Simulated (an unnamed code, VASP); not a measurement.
# Mo4Cl (Cl/Mo(100)): VASP beside the unnamed code, part 3 of 3

Aim: how closely do two programs agree when they are given the same cell, functional and k mesh? The structure shown is the end of the unnamed-code relaxation below.

VASP 6.6.1 and the unnamed code.

So far. Step 4 (Side by side): The forces differ by 9.7 meV/Å r.m.s., which is 1.6 % of the r.m.s. force of 0.607 eV/Å (both taken over all components). Where the cell holds vacuum, a pressure given here is an average over it and none of the material. Step 7 (Differences): The forces differ by 12 meV/Å r.m.s., which is 1.8 % of the r.m.s. force of 0.648 eV/Å (both taken over all components). Where the cell holds vacuum, a pressure given here is an average over it and none of the material.

### Step 9. VASP: single point, PBE, pair 3

Level of this step: PBE, no spin polarisation; plane waves and PAW (Mo_sv, Cl) (VASP).

The same cell, functional, mesh and smearing now go to VASP, with its own data sets.

File INCAR:

```
SYSTEM = Mo16Cl
PREC = Accurate
ENCUT = 400
EDIFF = 1E-06
NELM = 120
ISMEAR = -1
SIGMA = 0.1
LREAL = .FALSE.
ALGO = Normal
GGA = PE
NBANDS = 143
LASPH = .TRUE.
LORBIT = 11
LWAVE = .FALSE.
LCHARG = .FALSE.
ISIF = 2
LDIPOL = .TRUE.
IDIPOL = 3
DIPOL = 0.5 0.5 0.482
LVHAR = .TRUE.
GGA_COMPAT = .FALSE.
NELMDL = -8
KPAR = 4
```

File POSCAR:

```
Mo16Cl
1.0
    6.3000000000      0.0000000000      0.0000000000
    0.0000000000      6.3000000000      0.0000000000
    0.0000000000      0.0000000000     24.0100287647
Mo Cl
16 1
Direct
    0.2500000000      0.2500000000      0.3748433660
    0.0000000000      0.0000000000      0.4404409551
    0.2500000000      0.2500000000      0.5029901175
    0.0180330648      0.0180330648      0.5675874539
    0.2500000000      0.7500000000      0.3748433660
    0.0000000000      0.5000000000      0.4404409551
    0.2500000000      0.7500000000      0.5082599101
    0.0180330648      0.4819669352      0.5675874539
    0.7500000000      0.2500000000      0.3748433660
    0.5000000000      0.0000000000      0.4404409551
    0.7500000000      0.2500000000      0.5082599101
    0.4819669352      0.0180330648      0.5675874539
    0.7500000000      0.7500000000      0.3748433660
    0.5000000000      0.5000000000      0.4404409551
    0.7500000000      0.7500000000      0.5110175098
    0.4819669352      0.4819669352      0.5675874539
    0.2500000000      0.2500000000      0.6397508643
```

File KPOINTS:

```
Automatic mesh
0
Gamma
6 6 1
0 0 0
```

PAW data sets: Mo_sv and Cl (PBE family, release 64).

Started as:

```
> mpirun -np 4 vasp_std
```

Numbers of over 12 decimals in the logs are rounded to 6 here.

What it wrote:

```text
[banner, memory and clock lines left out]
running    4 mpi-ranks, on    1 nodes
[...]
[... a notice as in an earlier step ...]

 LDA part: xc-table for (Slater+PW92), standard interpolation
 POSCAR, INCAR and KPOINTS ok, starting setup
[...]
entering main loop
       N       E                     dE             d eps       ncg     rms          rms(c)
DAV:   1     0.180577602695E+04    0.18058E+04   -0.13259E+05  4164   0.115E+03
DAV:   2    -0.918331635627E+02   -0.18976E+04   -0.18407E+04  3368   0.365E+02
DAV:   3    -0.174843061739E+03   -0.83010E+02   -0.79094E+02  3392   0.605E+01
DAV:   4    -0.180193751783E+03   -0.53507E+01   -0.52326E+01  3912   0.106E+01
[...]
DAV:  34    -0.163555981804E+03   -0.14438E-05   -0.13674E-07  2056   0.919E-04    0.962E-04
DAV:  35    -0.163555983493E+03   -0.16885E-05   -0.12882E-07  1888   0.661E-04    0.429E-04
DAV:  36    -0.163555983962E+03   -0.46976E-06   -0.53903E-08  1768   0.517E-04
   1 F= -.16355598E+03 E0= -.16325885E+03  d E =-.594270E+00
```

OUTCAR, selected parts (step 9):

```text
  Total      -21.7437011    -21.7437011    -11.1444318      0.0000000      0.0000000      0.0000000
  in kB      -36.5569768    -36.5569768    -18.7367703      0.0000000      0.0000000      0.0000000
  external PRESSURE =     -30.6169080 kB  Pullay stress =       0.0000000 kB

 POSITION                                       TOTAL-FORCE (eV/Angst)
 -----------------------------------------------------------------------------------
      1.57500      1.57500      9.00000         0.000000     -0.000000      1.435377
      0.00000      0.00000     10.57500        -0.303785     -0.303785     -1.603852
      1.57500      1.57500     12.07681         0.000000     -0.000000     -0.009809
      0.11361      0.11361     13.62779        -0.014041     -0.014041      0.028723
      1.57500      4.72500      9.00000         0.000000     -0.000000      1.528000
      0.00000      3.15000     10.57500        -0.303785      0.303785     -1.603852
      1.57500      4.72500     12.20334         0.000000     -0.000000     -0.002195
      0.11361      3.03639     13.62779        -0.014041      0.014041      0.028723
      4.72500      1.57500      9.00000         0.000000     -0.000000      1.528000
      3.15000      0.00000     10.57500         0.303785     -0.303785     -1.603852
      4.72500      1.57500     12.20334         0.000000     -0.000000     -0.002195
      3.03639      0.11361     13.62779         0.014041     -0.014041      0.028723
      4.72500      4.72500      9.00000         0.000000     -0.000000      1.798910
      3.15000      3.15000     10.57500         0.303785      0.303785     -1.603852
[...]
-----------------------------------------------------------------------------------
    total drift:                                0.000000      0.000000      0.003034

  FREE ENERGIE OF THE ION-ELECTRON SYSTEM (eV)
  ---------------------------------------------------
  free  energy   TOTEN  =      -163.5559839623 eV

  energy  without entropy=     -162.9617137798  energy(sigma->0) =     -163.25884887

[... 1 part as in an earlier step ...]

[... 2 further parts left out ...]
[key lines of the parts left out:]
E-fermi :   0.5520
```

### Step 10. Differences

Both answers:

```csv
quantity,unnamed code,VASP,difference
"work function, lower of the two faces (eV)",3.88,3.88,0.00
"work function, higher of the two faces (eV)",4.20,4.19,+0.01
```

Forces on 10 of the 17 atoms, those with the largest forces and the largest differences (eV/Å; atoms numbered as in POSCAR):

```csv
atom,"unnamed code x, y, z","VASP x, y, z"
Mo2,"-0.300, -0.300, -1.600","-0.304, -0.304, -1.604"
Mo4,"-0.004, -0.004, -0.004","-0.014, -0.014, 0.029"
Mo5,"0.000, 0.000, 1.558","0.000, 0.000, 1.528"
Mo6,"-0.300, 0.300, -1.600","-0.304, 0.304, -1.604"
Mo9,"0.000, 0.000, 1.558","0.000, 0.000, 1.528"
Mo10,"0.300, -0.300, -1.600","0.304, -0.304, -1.604"
Mo12,"0.004, -0.004, -0.004","0.014, -0.014, 0.029"
Mo13,"0.000, 0.000, 1.828","0.000, 0.000, 1.799"
Mo14,"0.300, 0.300, -1.600","0.304, 0.304, -1.604"
Mo16,"0.004, 0.004, -0.004","0.014, 0.014, 0.029"
```

The forces differ by 14 meV/Å r.m.s., which is 2.1 % of the r.m.s. force of 0.642 eV/Å (both taken over all components). Where the cell holds vacuum, a pressure given here is an average over it and none of the material.

### Step 11. Summary of results

| Quantity | Value |
| --- | --- |
| r.m.s. force difference (single point, PBE, pair 1) | 1.6 % of the r.m.s. force |
| r.m.s. force difference (single point, PBE, pair 2) | 1.8 % of the r.m.s. force |
| r.m.s. force difference (single point, PBE, pair 3) | 2.1 % of the r.m.s. force |

The r.m.s. force difference is 2.1 % of the r.m.s. force (single point, PBE, pair 3), within the 3 % picked in this series as the mark of a large difference. 3 further pairs of this series are not shown here. Such differences can come from data sets, numerical settings and the points named under the comparisons, not from the functional's error against experiment.

[Lines on the potential files, build, host, timing and source positions are cut from VASP's logs without a mark.]

[Logs are printed without paths, hosts, clocks, repeated set-up lines and the standing remarks that a program may print on its own settings, such as how far it seeks lower states.]

[Hosts, paths, dates, database ids (printed as entryN), source tags and the programs' standing remarks are cut or masked in the printed files.]

[VASP runs that did not converge can be left out without a line of their own.]
